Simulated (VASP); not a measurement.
# ZrRh3 (Pm-3m) in VASP: notebook

Runs on ZrRh3. Level: PBEsol. Tasks: single point.

Program: VASP 6.6.1. These are calculated values, not measurements. Logs are shortened: lines on timing, memory, paths and dates and some standing lists are left out, and cuts for length are marked.

**1. The cell of the first run**

The structure is cubic, space group Pm-3m (No. 221). The conventional cell has a = 3.906 Å, b = 3.906 Å, c = 3.906 Å, α = 90.00°, β = 90.00°, γ = 90.00°. Within 3.6 Å of Zr (site symmetry m-3m) lie 12 Rh at 2.76 Å. Within 3.6 Å of Rh (site symmetry 4/mmm) lie 4 Zr at 2.76 Å and 8 Rh at 2.76 Å.

**2. Single point, PBEsol**

The input, INCAR:

```
SYSTEM = ZrRh3
PREC = Accurate ; ENCUT = 520
EDIFF = 1E-6 ; ISMEAR = -1
SIGMA = 0.1 ; LREAL = .False.
LASPH = .True. ; NELM = 60
ALGO = Normal ; ISIF = 2
LWAVE = .False. ; LCHARG = .False.
GGA = PS ; NBANDS = 36
```

The input, KPOINTS:

```
regular mesh
0
Gamma
  11 11 11
  0 0 0
```

The input, POSCAR:

```
ZrRh3
1.0
    3.9057641485      0.0000000000      0.0000000000
    0.0000000000      3.9057641485      0.0000000000
    0.0000000000      0.0000000000      3.9057641485
Zr Rh
1 3
Direct
    0.0000000000      0.0000000000      0.0000000000
    0.0000000000      0.5000000000      0.5000000000
    0.5000000000      0.0000000000      0.5000000000
    0.5000000000      0.5000000000      0.0000000000
```

Potentials or basis: VASP PAW PBE potentials, release 64 (Zr_sv, Rh_pv).

The run is started by

```console
> cat potpaw_PBE.64/Zr_sv/POTCAR potpaw_PBE.64/Rh_pv/POTCAR > POTCAR
> mpirun -np 1 vasp_std > vasp.out
```

OUTCAR:

```text
SYSTEM = ZrRh3
   PREC = Accurate
   ENCUT = 520
   EDIFF = 1E-6
   ISMEAR = -1
   LREAL = .False.
   LASPH = .True.
   NELM = 60
   ISIF = 2
   GGA = PS

 ion  position               nearest neighbor table
   1  0.000  0.000  0.000-   2 2.76   3 2.76   4 2.76   2 2.76   3 2.76   2 2.76   4 2.76   2 2.76
                             3 2.76   4 2.76   3 2.76   4 2.76
   2  0.000  0.500  0.500-   1 2.76   3 2.76   4 2.76   1 2.76   4 2.76   1 2.76   3 2.76   1 2.76
                             3 2.76   4 2.76   4 2.76   3 2.76
   3  0.500  0.000  0.500-   1 2.76   2 2.76   4 2.76   1 2.76   4 2.76   2 2.76   4 2.76   4 2.76
                             1 2.76   2 2.76   1 2.76   2 2.76
   4  0.500  0.500  0.000-   1 2.76   2 2.76   3 2.76   2 2.76   3 2.76   1 2.76   3 2.76   3 2.76
                             1 2.76   2 2.76   2 2.76   1 2.76

  LATTYP: Found a simple cubic cell.
 ALAT       =     3.9057641485

  Lattice vectors:

 A1 = (   3.9057641485,   0.0000000000,   0.0000000000)
 A2 = (   0.0000000000,   3.9057641485,   0.0000000000)
 A3 = (   0.0000000000,   0.0000000000,   3.9057641485)

Analysis of symmetry for initial positions (statically):
=====================================================================
 Subroutine PRICEL returns:
 Original cell was already a primitive cell.

 Routine SETGRP: Setting up the symmetry group for a
 simple cubic supercell.

 Subroutine GETGRP returns: Found 48 space group operations
 (whereof 48 operations were pure point group operations)
 out of a pool of 48 trial point group operations.

The static configuration has the point symmetry O_h .

Analysis of symmetry for dynamics (positions and initial velocities):
=====================================================================
 Subroutine PRICEL returns:
 Original cell was already a primitive cell.

 Routine SETGRP: Setting up the symmetry group for a
 simple cubic supercell.

 Subroutine GETGRP returns: Found 48 space group operations
 (whereof 48 operations were pure point group operations)
 out of a pool of 48 trial point group operations.

The dynamic configuration has the point symmetry O_h .

 Subroutine INISYM returns: Found 48 space group operations
 (whereof 48 operations are pure point group operations),
 and found     1 'primitive' translations

----------------------------------------------------------------------------------------

                                     Primitive cell

  volume of cell :      59.5824

  direct lattice vectors                    reciprocal lattice vectors
     3.905764148  0.000000000  0.000000000     0.256031845  0.000000000  0.000000000
     0.000000000  3.905764148  0.000000000     0.000000000  0.256031845  0.000000000
     0.000000000  0.000000000  3.905764148     0.000000000  0.000000000  0.256031845

  length of vectors
     3.905764148  3.905764148  3.905764148     0.256031845  0.256031845  0.256031845

  position of ions in fractional coordinates (direct lattice)
     0.000000000  0.000000000  0.000000000
     0.000000000  0.500000000  0.500000000
     0.500000000  0.000000000  0.500000000
     0.500000000  0.500000000  0.000000000

  ion indices of the primitive-cell ions
   primitive index   ion index
                 1           1
                 2           2
                 3           3
                 4           4

----------------------------------------------------------------------------------------

 KPOINTS: regular mesh

Automatic generation of k-mesh.
 Grid dimensions read from file:
 generate k-points for:   11   11   11

 Generating k-lattice:

  Cartesian coordinates                     Fractional coordinates (reciprocal lattice)
     0.023275622  0.000000000  0.000000000     0.090909091  0.000000000  0.000000000
     0.000000000  0.023275622  0.000000000     0.000000000  0.090909091  0.000000000
     0.000000000  0.000000000  0.023275622     0.000000000  0.000000000  0.090909091

  Length of vectors
     0.023275622  0.023275622  0.023275622

  Shift w.r.t. Gamma in fractional coordinates (k-lattice)
     0.000000000  0.000000000  0.000000000

 Subroutine IBZKPT returns following result:
 ===========================================

 Found     56 irreducible k-points:

 Following reciprocal coordinates:
            Coordinates               Weight
  0.000000  0.000000  0.000000      1.000000
  0.090909  0.000000  0.000000      6.000000
  0.181818  0.000000  0.000000      6.000000
  0.272727  0.000000  0.000000      6.000000
  0.363636  0.000000  0.000000      6.000000
  0.454545  0.000000  0.000000      6.000000
[... 16 lines left out ...]
  0.181818  0.090909  0.090909     24.000000
  0.272727  0.090909  0.090909     24.000000
 [... further k-points ...]
   k-points           NKPTS =     56   k-points in BZ     NKDIM =     56   number of bands    NBANDS=     36
   number of dos      NEDOS =    301   number of ions     NIONS =      4
   total plane-waves  NPLWV =  27000
   dimension x,y,z NGX =    30 NGY =   30 NGZ =   30
   dimension x,y,z NGXF=    60 NGYF=   60 NGZF=   60
   ions per type =               1   3
   NGX,Y,Z   is equivalent  to a cutoff of  12.77, 12.77, 12.77 a.u.
   NGXF,Y,Z  is equivalent  to a cutoff of  25.54, 25.54, 25.54 a.u.
 SYSTEM =  ZrRh3
   PREC   = accura    normal or accurate (medium, high low for compatibility)
   ISTART =      0    job   : 0-new  1-cont  2-samecut
   ICHARG =      2    charge: 1-file 2-atom 10-const
   ISPIN  =      1    spin polarized calculation?
   LNONCOLLINEAR =      F non collinear calculations
   LSORBIT =      F    spin-orbit coupling
   LASPH  =      T    aspherical Exc in radial PAW
   ENCUT  =  520.0 eV  38.22 Ry    6.18 a.u.   7.26  7.26  7.26*2*pi/ulx,y,z
   NELM   =     60;   NELMIN=  2; NELMDL= -5     # of ELM steps
   EDIFF  = 0.1E-05   stopping-criterion for ELM
   LREAL  =      F    real-space projection
   EDIFFG = 0.1E-04   stopping-criterion for IOM
   NSW    =      0    number of steps for IOM
   IBRION =     -1    ionic relax: 0-MD 1-quasi-New 2-CG
   NFREE  =      0    steps in history (QN), initial steepest desc. (CG)
   ISIF   =      2    stress and relaxation
   ISYM   =      2    0-nonsym 1-usesym 2-fastsym
   POTIM  = 0.5000    time-step for ionic-motion
   TEBEG  =    0.0;   TEEND  =   0.0 temperature during run
   PSTRESS=    0.0 pullay stress
   NELECT =      57.0000    total number of electrons
   NUPDOWN=      -1.0000    fix difference up-down
   EMIN   =  10.00;   EMAX   =-10.00  energy-range for DOS
   EFERMI =   0.00;   METHOD = LEGACY
   ISMEAR =    -1;   SIGMA  =   0.10  broadening in eV -4-tet -1-fermi 0-gaus
   EFERMI_NEDOS =   21; number of points for ismear=-14 and -15
   IALGO  =     38    algorithm
   IMIX   =      4    mixing-type and parameters
     AMIX     =   0.40;   BMIX     =  1.00
     AMIX_MAG =   1.60;   BMIX_MAG =  1.00
  volume/ion in A,a.u.               =      14.90       100.52
  Fermi-wavevector in a.u.,A,eV,Ry     =   1.613097  3.048311 35.403466  2.602081
  Thomas-Fermi vector in A             =   2.708221
   LORBIT       =      0    0 simple, 1 ext, 2 COOP (PROOUT), +10 PAW based schemes
   GGA     = PS    functional components
   LHFCALC =     F    Hartree Fock is set to
   AEXX    =    0.0000 exact exchange contribution
   IVDW    =     0    specifies the selected vdW correction
   LEPSILON=     F    determine dielectric tensor
   LRPA    =     F    only Hartree local field effects (RPA)
 non-spin polarized calculation
  energy-cutoff  :      520.00
  volume of cell :       59.58
 maximum number of plane-waves:      1618
 NGX is ok and might be reduce to    30
   NGX = 15   NGY = 15   NGZ = 15

 number of electron      57.0000008 magnetization

 Free energy of the ion-electron system (eV)
  ---------------------------------------------------
  ext. energy  EPLUGINS =         0.00000000
  ---------------------------------------------------
  free energy    TOTEN  =       -36.33740555 eV

  energy without entropy =      -36.21852438  energy(sigma->0) =      -36.27796497

 E-fermi :  11.3743     XC(G=0): -13.6362

 val. band max:       11.3688667583   @ k =   0.4545   0.0000   0.0000
 cond. band min:      11.3781403240   @ k =   0.4545   0.3636   0.2727
 fundamental gap:      0.0092735657
 Fermi energy:        11.3743406844

 k-point     1 :       0.0000    0.0000    0.0000
  band No.  band energies     occupation
      1     -36.8526      2.00000
      2     -34.9152      2.00000
      3     -34.9152      2.00000
      4     -34.9152      2.00000
      5     -34.6976      2.00000
      6     -34.6976      2.00000
[... 28 lines left out ...]
     35      16.8226      0.00000
     36      16.8226      0.00000

 k-point     2 :       0.0909    0.0000    0.0000
  band No.  band energies     occupation
      1     -36.8548      2.00000
      2     -34.9106      2.00000
      3     -34.9106      2.00000
      4     -34.9060      2.00000
      5     -34.6989      2.00000
      6     -34.6989      2.00000
[... 28 lines left out ...]
     35      16.8036      0.00000
     36      17.1405      0.00000

 k-point     3 :       0.1818    0.0000    0.0000
  band No.  band energies     occupation
      1     -36.8606      2.00000
      2     -34.8977      2.00000
      3     -34.8977      2.00000
      4     -34.8798      2.00000
      5     -34.7031      2.00000
      6     -34.7031      2.00000
[... 28 lines left out ...]
     35      16.7554      0.00000
     36      17.9652      0.00000
[... 742 lines left out ...]
 k-point    23 :       0.1818    0.0909    0.0909
  band No.  band energies     occupation
      1     -36.8634      2.00000
      2     -34.9044      2.00000
      3     -34.8789      2.00000
      4     -34.8633      2.00000
      5     -34.7189      2.00000
      6     -34.7096      2.00000
[... 28 lines left out ...]
     35      16.6289      0.00000
     36      17.9939      0.00000

 k-point    24 :       0.2727    0.0909    0.0909
  band No.  band energies     occupation
      1     -36.8696      2.00000
      2     -34.8891      2.00000
      3     -34.8606      2.00000
      4     -34.8273      2.00000
      5     -34.7335      2.00000
      6     -34.7138      2.00000
[... 28 lines left out ...]
     35      16.1961      0.00000
     36      18.9953      0.00000

 [... further k-points ...]

------------------------ aborting loop because EDIFF is reached ----------------------------------------

  FORCE on cell =-STRESS in cart. coord.  units (eV):
  Direction    XX          YY          ZZ          XY          YZ          ZX
  --------------------------------------------------------------------------------------
  -------------------------------------------------------------------------------------
  Total        0.0363120      0.0363120      0.0363120     -0.0000000     -0.0000000      0.0000000
  in kB        0.9764340      0.9764340      0.9764340     -0.0000000     -0.0000000      0.0000000
  external PRESSURE =       0.9764340 kB  Pullay stress =       0.0000000 kB

 VOLUME and BASIS-vectors are now :
 -----------------------------------------------------------------------------
  energy-cutoff  :      520.00
  volume of cell :       59.58
      direct lattice vectors                 reciprocal lattice vectors
     3.905764148  0.000000000  0.000000000     0.256031845  0.000000000  0.000000000
     0.000000000  3.905764148  0.000000000     0.000000000  0.256031845  0.000000000
     0.000000000  0.000000000  3.905764148     0.000000000  0.000000000  0.256031845

 POSITION                                       TOTAL-FORCE (eV/Angst)
 -----------------------------------------------------------------------------------
      0.00000      0.00000      0.00000         0.000000      0.000000      0.000000
      0.00000      1.95288      1.95288         0.000000      0.000000      0.000000
      1.95288      0.00000      1.95288         0.000000      0.000000      0.000000
      1.95288      1.95288      0.00000         0.000000      0.000000      0.000000
 -----------------------------------------------------------------------------------
    total drift:                                0.000000      0.000000     -0.000000

  FREE ENERGIE OF THE ION-ELECTRON SYSTEM (eV)
  ---------------------------------------------------
  free  energy   TOTEN  =       -36.3374055535 eV

  energy  without entropy=      -36.2185243789  energy(sigma->0) =      -36.27796497
```

Run time: 43 s. Hardware: 1 thread of Intel Xeon 6975P-C (Granite Rapids), shared host; peak memory 0.23 GiB.

Results:

```yaml
Free_energy: -36.3374 eV
Pressure: 0.1 GPa
Band_gap_on_the_k_mesh: zero (an odd number of electrons rules out a gap without spin polarisation)
```

Levels at points of the mesh, in eV from the Fermi level:
| k point | band 26 | band 27 | band 28 | band 29 | band 30 | band 31 |
| --- | --- | --- | --- | --- | --- | --- |
| (0.00, 0.00, 0.00) | 0.64 | 1.13 | 1.13 | 1.13 | 3.85 | 3.85 |

Caveat: the PAW data sets were made with another functional, which shifts forces and pressure a little.

**3. Single point, PBEsol**

The input, INCAR:

```
PREC = Accurate
ENCUT = 520
EDIFF = 1E-6
ISMEAR = -1
SIGMA = 0.1
LREAL = F
LASPH = T
NELM = 80
ALGO = Normal
ISIF = 2
LWAVE = F
LCHARG = T
GGA = PS
LELF = T
LVHAR = T
NBANDS = 36
```

The input, KPOINTS:

```
regular mesh
0
Gamma
  11 11 11
```

POSCAR is that of step 2.

Potentials or basis: VASP PAW PBE potentials, release 64 (Zr_sv, Rh_pv).

The run is started by

```console
> cat potpaw_PBE.64/Zr_sv/POTCAR potpaw_PBE.64/Rh_pv/POTCAR > POTCAR
> mpirun -np 1 vasp_std > vasp.out
```

OUTCAR:

```text
PREC = Accurate
   ENCUT = 520
   EDIFF = 1E-6
   ISMEAR = -1
   LREAL = F
   LASPH = T
   NELM = 80
   ISIF = 2
   GGA = PS

 ion  position               nearest neighbor table
   1  0.000  0.000  0.000-   2 2.76   3 2.76   4 2.76   2 2.76   3 2.76   2 2.76   4 2.76   2 2.76
                             3 2.76   4 2.76   3 2.76   4 2.76
   2  0.000  0.500  0.500-   1 2.76   3 2.76   4 2.76   1 2.76   4 2.76   1 2.76   3 2.76   1 2.76
                             3 2.76   4 2.76   4 2.76   3 2.76
   3  0.500  0.000  0.500-   1 2.76   2 2.76   4 2.76   1 2.76   4 2.76   2 2.76   4 2.76   4 2.76
                             1 2.76   2 2.76   1 2.76   2 2.76
   4  0.500  0.500  0.000-   1 2.76   2 2.76   3 2.76   2 2.76   3 2.76   1 2.76   3 2.76   3 2.76
                             1 2.76   2 2.76   2 2.76   1 2.76

  LATTYP: Found a simple cubic cell.
 ALAT       =     3.9057641485

  Lattice vectors:

 A1 = (   3.9057641485,   0.0000000000,   0.0000000000)
 A2 = (   0.0000000000,   3.9057641485,   0.0000000000)
 A3 = (   0.0000000000,   0.0000000000,   3.9057641485)

Analysis of symmetry for initial positions (statically):
[... 179 lines left out ...]
 val. band max:       11.3688667583   @ k =   0.4545   0.0000   0.0000
 cond. band min:      11.3781403240   @ k =   0.4545   0.3636   0.2727
 fundamental gap:      0.0092735657
 Fermi energy:        11.3743406844

 k-point     1 :       0.0000    0.0000    0.0000
  band No.  band energies     occupation
      1     -36.8526      2.00000
      2     -34.9152      2.00000
      3     -34.9152      2.00000
      4     -34.9152      2.00000
      5     -34.6976      2.00000
      6     -34.6976      2.00000
[... 925 lines left out ...]
     35      16.1961      0.00000
     36      18.9953      0.00000

 [... further k-points ...]

------------------------ aborting loop because EDIFF is reached ----------------------------------------

  FORCE on cell =-STRESS in cart. coord.  units (eV):
  Direction    XX          YY          ZZ          XY          YZ          ZX
  --------------------------------------------------------------------------------------
  -------------------------------------------------------------------------------------
  Total        0.0363120      0.0363120      0.0363120     -0.0000000     -0.0000000      0.0000000
  in kB        0.9764340      0.9764340      0.9764340     -0.0000000     -0.0000000      0.0000000
  external PRESSURE =       0.9764340 kB  Pullay stress =       0.0000000 kB

 VOLUME and BASIS-vectors are now :
 -----------------------------------------------------------------------------
  energy-cutoff  :      520.00
  volume of cell :       59.58
      direct lattice vectors                 reciprocal lattice vectors
     3.905764148  0.000000000  0.000000000     0.256031845  0.000000000  0.000000000
     0.000000000  3.905764148  0.000000000     0.000000000  0.256031845  0.000000000
     0.000000000  0.000000000  3.905764148     0.000000000  0.000000000  0.256031845

 POSITION                                       TOTAL-FORCE (eV/Angst)
 -----------------------------------------------------------------------------------
      0.00000      0.00000      0.00000         0.000000      0.000000      0.000000
      0.00000      1.95288      1.95288         0.000000      0.000000      0.000000
      1.95288      0.00000      1.95288         0.000000      0.000000      0.000000
      1.95288      1.95288      0.00000         0.000000      0.000000      0.000000
 -----------------------------------------------------------------------------------
    total drift:                                0.000000      0.000000     -0.000000

  FREE ENERGIE OF THE ION-ELECTRON SYSTEM (eV)
  ---------------------------------------------------
  free  energy   TOTEN  =       -36.3374055535 eV

  energy  without entropy=      -36.2185243789  energy(sigma->0) =      -36.27796497
```

Run time: 44 s. Hardware: 1 thread of Intel Xeon 6975P-C (Granite Rapids), shared host; peak memory 0.23 GiB.

Results:

| Property | Result |
| --- | --- |
| Free energy | -36.3374 eV |
| Pressure | 0.1 GPa |
| Band gap on the k mesh | zero (an odd number of electrons rules out a gap without spin polarisation) |

Caveat: the PAW data sets were made with another functional, which shifts forces and pressure a little.

**4. Single point, PBEsol**

This run uses another cell than the first one, of 15.04 Å³/atom.

The input, INCAR:

```
SYSTEM = ZrRh3
PREC     = Accurate       ! precision mode
ENCUT    = 520            ! plane-wave cutoff, eV
EDIFF    = 1E-7           ! SCF threshold, eV
ISMEAR   = -1             ! smearing method
SIGMA    = 0.1            ! smearing width, eV
LREAL    = .False.        ! projectors in reciprocal space
LASPH    = .True.         ! aspherical terms in the spheres
NELM     = 60             ! most SCF steps
ALGO     = Normal         ! electronic algorithm
ISIF     = 2              ! what is computed and relaxed
LWAVE    = .False.        ! write WAVECAR
LCHARG   = .False.        ! write CHGCAR
GGA      = PS             ! functional
NBANDS   = 36             ! bands
```

The input, KPOINTS:

```
regular mesh
0
Gamma
  11 11 11
  0 0 0
```

The input, POSCAR:

```
ZrRh3
1.0
    3.9187402045      0.0000000000      0.0000000000
    0.0000000000      3.9187402045      0.0000000000
    0.0000000000      0.0000000000      3.9187402045
Zr Rh
1 3
Direct
    0.0000000000      0.0000000000      0.0000000000
    0.0000000000      0.5000000000      0.5000000000
    0.5000000000      0.0000000000      0.5000000000
    0.5000000000      0.5000000000      0.0000000000
```

The run is started by

```console
> cat potpaw_PBE.64/Zr_sv/POTCAR potpaw_PBE.64/Rh_pv/POTCAR > POTCAR
> mpirun -np 1 vasp_std > vasp.out
```

It took 44 s on 1 thread of Intel Xeon 6975P-C (Granite Rapids), shared host; peak memory 0.24 GiB.

Results (log left out):

```
Free energy            : -36.3339 eV
Pressure               : -2.2 GPa
Band gap on the k mesh : zero (an odd number of electrons rules out a gap without spin polarisation)
```

Levels at points of the mesh, in eV from the Fermi level:
| k point | band 24 | band 25 | band 26 | band 27 | band 28 | band 29 | band 30 | band 31 | band 32 | band 33 |
| --- | --- | --- | --- | --- | --- | --- | --- | --- | --- | --- |
| (0.00, 0.00, 0.00) | -0.25 | -0.25 | 0.63 | 1.11 | 1.11 | 1.11 | 3.81 | 3.81 | 3.81 | 3.84 |

Caveat: the PAW data sets were made with another functional, which shifts forces and pressure a little.
